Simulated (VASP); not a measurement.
Method: PBEsol GGA, VASP's PBE PAW potentials (set 64) (plane waves; VASP).

VASP input:

**INCAR**
```
SYSTEM=Yb
PREC=Accurate; ENCUT=400; LREAL=.False.
LASPH=.True.
EDIFF=1E-8; NELM=100; ALGO=Normal
LMAXMIX=6
ISMEAR=0; SIGMA=0.05
GGA=PS
IBRION=1; NSW=30; ISIF=2
EDIFFG=-0.001
LWAVE=.False.; LCHARG=.False.
```

### KPOINTS
```
Regular mesh
0
Gamma
  8 8 8
0 0 0
```

POSCAR:
```
Yb
1.0
  0.0000000000   2.6404427458   2.6404427458
  2.6404427458   0.0000000000   2.6404427458
  2.6404427458   2.6404427458   0.0000000000
Yb
1
Direct
  0.0000000000   0.0000000000   0.0000000000
```

POTCAR, in this order: Yb_2 (PBE.64 set). Program: vasp_std.

Output

### OUTCAR
```
 ion  position               nearest neighbor table
   1  0.000  0.000  0.000-
  LATTYP: Found a face centered cubic cell.
 ALAT       =     5.2808854916
 Subroutine PRICEL returns:
 Original cell was already a primitive cell.
 Subroutine GETGRP returns: Found 48 space group operations
The static configuration has the point symmetry O_h .
The dynamic configuration has the point symmetry O_h .
 Subroutine INISYM returns: Found 48 space group operations
 Subroutine IBZKPT returns following result:
 Found     29 irreducible k-points:

 Following reciprocal coordinates:
            Coordinates               Weight
  0.000000  0.000000  0.000000      1.000000
  0.125000  0.000000  0.000000      8.000000
  0.250000  0.000000  0.000000      8.000000
  0.375000  0.000000  0.000000      8.000000
  0.500000  0.000000  0.000000      4.000000
  0.125000  0.125000  0.000000      6.000000
  0.250000  0.125000  0.000000     24.000000
  0.375000  0.125000  0.000000     24.000000
  0.500000  0.125000  0.000000     24.000000
 -0.375000  0.125000  0.000000     24.000000
...
```

OSZICAR:
```
       N       E                     dE             d eps       ncg     rms          rms(c)
DAV:   1     0.163000986325E+01    0.16300E+01   -0.38669E+03   480   0.719E+02
DAV:   2    -0.172483752431E+01   -0.33548E+01   -0.33430E+01   552   0.430E+01
DAV:   3    -0.174606663192E+01   -0.21229E-01   -0.21215E-01   616   0.401E+00
DAV:   4    -0.174611226211E+01   -0.45630E-04   -0.45630E-04   640   0.157E-01
DAV:   5    -0.174611228922E+01   -0.27110E-07   -0.27116E-07   616   0.436E-03    0.823E+00
DAV:   6    -0.175427848404E+01   -0.81662E-02   -0.86870E-04   600   0.277E-01    0.494E+00
DAV:   7    -0.175913778143E+01   -0.48593E-02   -0.20843E-03   560   0.431E-01    0.377E-02
DAV:   8    -0.175911821377E+01    0.19568E-04   -0.44532E-05   552   0.661E-02    0.181E-02
DAV:   9    -0.175911718497E+01    0.10288E-05   -0.69513E-06   616   0.244E-02    0.306E-03
DAV:  10    -0.175911664079E+01    0.54418E-06   -0.15884E-06   480   0.101E-02    0.353E-03
DAV:  11    -0.175911667952E+01   -0.38729E-07   -0.11973E-07   536   0.292E-03    0.403E-04
DAV:  12    -0.175911670925E+01   -0.29727E-07   -0.64468E-09   360   0.731E-04    0.220E-05
DAV:  13    -0.175911671211E+01   -0.28623E-08   -0.46085E-10   240   0.207E-04
   1 F= -.17591167E+01 E0= -.17590478E+01  d E =-.175912E+01
```

**OUTCAR**
```
------------------------ aborting loop because EDIFF is reached ----------------------------------------
  FORCE on cell =-STRESS in cart. coord.  units (eV):
  Direction    XX          YY          ZZ          XY          YZ          ZX
  --------------------------------------------------------------------------------------
  Total       -0.0069043     -0.0069043     -0.0069043     -0.0000000      0.0000000     -0.0000000
  in kB       -0.3004496     -0.3004496     -0.3004496     -0.0000000      0.0000000     -0.0000000
  external PRESSURE =      -0.3004496 kB  Pullay stress =       0.0000000 kB
  volume of cell :       36.82
      direct lattice vectors                 reciprocal lattice vectors
     0.000000000  2.640442746  2.640442746    -0.189362182  0.189362182  0.189362182
     2.640442746  0.000000000  2.640442746     0.189362182 -0.189362182  0.189362182
     2.640442746  2.640442746  0.000000000     0.189362182  0.189362182 -0.189362182
 POSITION                                       TOTAL-FORCE (eV/Angst)
 -----------------------------------------------------------------------------------
      0.00000      0.00000      0.00000         0.000000      0.000000     -0.000000
 -----------------------------------------------------------------------------------
    total drift:                                0.000000      0.000000     -0.000000
  FREE ENERGIE OF THE ION-ELECTRON SYSTEM (eV)
  ---------------------------------------------------
  free  energy   TOTEN  =        -1.7591167121 eV

  energy  without entropy=       -1.7589788625  energy(sigma->0) =       -1.75904779

 reached required accuracy - stopping structural energy minimisation
```
(Selected blocks of OUTCAR.)

**OUTCAR**
```
 val. band max:        1.5528662581   @ k =  -0.2500   0.5000   0.2500

 cond. band min:       1.7020911214   @ k =  -0.3750   0.2500   0.1250


 Fermi energy:         1.6175652078

 k-point     1 :       0.0000    0.0000    0.0000
  band No.  band energies     occupation
      1     -21.3361      2.00000
      2     -21.3361      2.00000
      3     -21.3361      2.00000
      4      -3.5296      2.00000
      5       4.6910      0.00000
      6       4.6910      0.00000
      7       4.6910      0.00000
      8       6.8780      0.00000

 k-point     2 :       0.1250    0.0000    0.0000
  band No.  band energies     occupation
      1     -21.3896      2.00000
      2     -21.3431      2.00000
      3     -21.3431      2.00000
      4      -3.1723      2.00000
      5       4.1700      0.00000
      6       4.8462      0.00000
      7       4.8462      0.00000
      8       6.6600      0.00000

 k-point     3 :       0.2500    0.0000    0.0000
  band No.  band energies     occupation
      1     -21.5158      2.00000
      2     -21.3600      2.00000
      3     -21.3600      2.00000
      4      -2.1950      2.00000
      5       3.2095      0.00000
      6       4.9044      0.00000
      7       4.9044      0.00000
      8       6.7704      0.00000

 k-point     4 :       0.3750    0.0000    0.0000
  band No.  band energies     occupation
      1     -21.6381      2.00000
      2     -21.3767      2.00000
      3     -21.3767      2.00000
      4      -0.9231      2.00000
      5       2.3583      0.00000
      6       4.6021      0.00000
      7       4.6021      0.00000
      8       7.7546      0.00000

 k-point     5 :       0.5000    0.0000    0.0000
  band No.  band energies     occupation
      1     -21.6877      2.00000
      2     -21.3836      2.00000
      3     -21.3836      2.00000
      4      -0.1769      2.00000
      5       1.9074      0.00000
      6       4.4487      0.00000
      7       4.4487      0.00000
...
```

The filled 4f shell, which carries no moment, is frozen in the core of the potential, so the 4f levels are missing from the bands. Fcc Yb is a metal: the small gap between the printed band edges is only that between the points of the 8×8×8 mesh, without spin–orbit coupling, and doesn't show that Yb is a semiconductor.

The compound is Yb in the fcc structure. It was relaxed first, which changed the volume by -11 %. The start is the result of an earlier pass.
